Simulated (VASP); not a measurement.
Calculation: PBE GGA, VASP's PBE PAW potentials (set 64) (plane waves; VASP).

Input for VASP

### POSCAR
```
CrO2
1
    4.3784803534     0.0000000000     0.0000000000
    0.0000000000     4.3784803534     0.0000000000
    0.0000000000     0.0000000000     2.8959873791
Cr O
2 4
Direct
  1.0000000000   1.0000000000   0.0000000000
  0.5000000000   0.5000000000   0.5000000000
  0.3025892061   0.3025892061   0.0000000000
  0.8025892061   0.1974107939   0.5000000000
  0.1974107939   0.8025892061   0.5000000000
  0.6974107939   0.6974107939   0.0000000000
```

File KPOINTS:
```
Automatic
0
gamma
7 7 11
```

**INCAR**
```
SYSTEM = CrO2
PREC = Accurate; ENCUT = 620; LREAL = .FALSE.
LASPH = .TRUE.
EDIFF = 1E-6; NELM = 100; ALGO = Normal
LMAXMIX = 4
ISMEAR = 1; SIGMA = 0.1
GGA = PE
MAGMOM = 2.1 2.1 -0.1 -0.1 -0.1 -0.1
ISPIN = 2
IBRION = 2; NSW = 40; ISIF = 3
EDIFFG = -0.02; PSTRESS = 100
LWAVE = .FALSE.; LCHARG = .FALSE.; LORBIT = 10
```

POTCAR, in this order: Cr_pv O (PBE.64 set). Program: vasp_std.

**Question.** What does the run give for the energy per atom (σ→0), cell moment, pressure, band gap (on the k-mesh)?

**Answer.** 
```yaml
energy per atom (σ→0): -8.382 eV/atom
cell_moment: 4.00 μB
band gap (on the k-mesh): none (metal, semimetal or under 0.01 eV)
pressure: 10.06 GPa
```

OSZICAR:
```
...
DAV:  10    -0.502883156549E+02   -0.91931E-02   -0.17924E-01  7970   0.390E+00    0.127E+00
DAV:  11    -0.502898110578E+02   -0.14954E-02   -0.20209E-02  9616   0.125E+00    0.572E-01
DAV:  12    -0.502893890259E+02    0.42203E-03   -0.28782E-03  9632   0.517E-01    0.268E-01
DAV:  13    -0.502892276158E+02    0.16141E-03   -0.10329E-03  8744   0.335E-01    0.941E-02
DAV:  14    -0.502892159911E+02    0.11625E-04   -0.12285E-04  8776   0.861E-02    0.452E-02
DAV:  15    -0.502892157438E+02    0.24729E-06   -0.24846E-05  9192   0.446E-02    0.167E-02
DAV:  16    -0.502892156259E+02    0.11794E-06   -0.31006E-06  5872   0.136E-02
   1 F= -.46823979E+02 E0= -.46823961E+02  d E =-.468240E+02  mag=     4.0000
```

The compound is CrO2 in the rutile structure. It was relaxed first under an external pressure of 10 GPa. With PSTRESS set, F and E0 in the last line of OSZICAR include the pressure–volume term; the energy per atom above leaves it out.
